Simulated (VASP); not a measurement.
Level of theory: revPBE GGA, VASP's PBE PAW potentials (set 64) (plane waves; VASP).

A VASP calculation is set up with these files.

**INCAR**
```
SYSTEM = Ag2O
PREC = Accurate; ENCUT = 520; LREAL = .False.
LASPH = .True.; ICHARG = 11
EDIFF = 1E-7; NELM = 100; ALGO = Normal
LMAXMIX = 4
ISMEAR = 0; SIGMA = 0.05
GGA = RE
LWAVE = .False.; LCHARG = .False.; LORBIT = 11
```

KPOINTS:
```
k-points along high-symmetry lines
15
Line-mode
Reciprocal
  0.000000   0.000000   0.000000 ! GAMMA
  0.000000   0.500000   0.000000 ! X

  0.000000   0.500000   0.000000 ! X
  0.500000   0.500000   0.000000 ! M

  0.500000   0.500000   0.000000 ! M
  0.000000   0.000000   0.000000 ! GAMMA

  0.000000   0.000000   0.000000 ! GAMMA
  0.500000   0.500000   0.500000 ! R

  0.500000   0.500000   0.500000 ! R
  0.000000   0.500000   0.000000 ! X

  0.500000   0.500000   0.500000 ! R
  0.500000   0.500000   0.000000 ! M
```

**POSCAR**
```
Ag2O
1
    4.8718082694     0.0000000000     0.0000000000
    0.0000000000     4.8718082694     0.0000000000
    0.0000000000     0.0000000000     4.8718082694
Ag O
4 2
Direct
  0.7500000000   0.2500000000   0.7500000000
  0.2500000000   0.7500000000   0.7500000000
  0.7500000000   0.7500000000   0.2500000000
  0.2500000000   0.2500000000   0.2500000000
  0.0000000000   0.0000000000   0.0000000000
  0.5000000000   0.5000000000   0.5000000000
```

POTCAR, in this order: Ag O (PBE.64 set). Program: vasp_std. Read from the step before: CHGCAR.

Output of the run:

File OSZICAR:
```
       N       E                     dE             d eps       ncg     rms          rms(c)
DAV:   1     0.369943050961E+03    0.36994E+03   -0.28882E+04  5940   0.162E+03
DAV:   2     0.481547081290E-02   -0.36994E+03   -0.35907E+03  6670   0.353E+02
DAV:   3    -0.186042777966E+02   -0.18609E+02   -0.18312E+02  6754   0.752E+01
DAV:   4    -0.188836531929E+02   -0.27938E+00   -0.27877E+00  6549   0.972E+00
DAV:   5    -0.188869605139E+02   -0.33073E-02   -0.33063E-02  6847   0.102E+00
DAV:   6    -0.188870457937E+02   -0.85280E-04   -0.85270E-04  6779   0.147E-01
DAV:   7    -0.188870481652E+02   -0.23715E-05   -0.23717E-05  6946   0.231E-02
DAV:   8    -0.188870482637E+02   -0.98454E-07   -0.98300E-07  6093   0.417E-03
   1 F= -.18887048E+02 E0= -.18883712E+02  d E =-.667349E-02
```

**OUTCAR**
```
 val. band max:        3.6969960434   @ k =   0.0000   0.0714   0.0000

 cond. band min:       3.7626609670   @ k =   0.0714   0.0714   0.0000



 k-point     1 :       0.0000    0.0000    0.0000
  band No.  band energies     occupation
      1     -14.4549      2.00000
      2     -13.9408      2.00000
      3      -2.3008      2.00000
      4      -2.3008      2.00000
      5      -2.3008      2.00000
      6      -0.3031      2.00000
      7      -0.1070      2.00000
      8      -0.1070      2.00000
      9       0.0803      2.00000
     10       0.0803      2.00000
     11       0.0803      2.00000
     12       0.5910      2.00000
     13       0.5910      2.00000
     14       0.5910      2.00000
     15       0.8187      2.00000
     16       0.8187      2.00000
     17       0.9615      2.00000
     18       0.9615      2.00000
     19       0.9615      2.00000
     20       1.1327      2.00000
     21       1.1327      2.00000
     22       1.1327      2.00000
     23       1.2483      2.00000
     24       1.2483      2.00000
     25       1.2483      2.00000
     26       3.6298      1.96395
     27       3.6932      1.23759
     28       3.6932      1.23759
     29       3.6932      1.23759
     30       6.1206      0.00000
     31       6.1206      0.00000
     32      10.5995      0.00000
     33      10.5996      0.00000

 k-point     2 :       0.0000    0.0357    0.0000
  band No.  band energies     occupation
      1     -14.4532      2.00000
      2     -13.9425      2.00000
      3      -2.2969      2.00000
      4      -2.2969      2.00000
      5      -2.2955      2.00000
      6      -0.2977      2.00000
      7      -0.1120      2.00000
      8      -0.1042      2.00000
      9       0.0665      2.00000
     10       0.0665      2.00000
     11       0.0818      2.00000
     12       0.5709      2.00000
     13       0.5746      2.00000
     14       0.5746      2.00000
     15       0.8197      2.00000
     16       0.8317      2.00000
...
```

The density is held fixed in this step, so its total energy and stress have no physical meaning.

The compound is Ag2O in the cuprite structure. It was relaxed first, which changed the volume by +9 %.
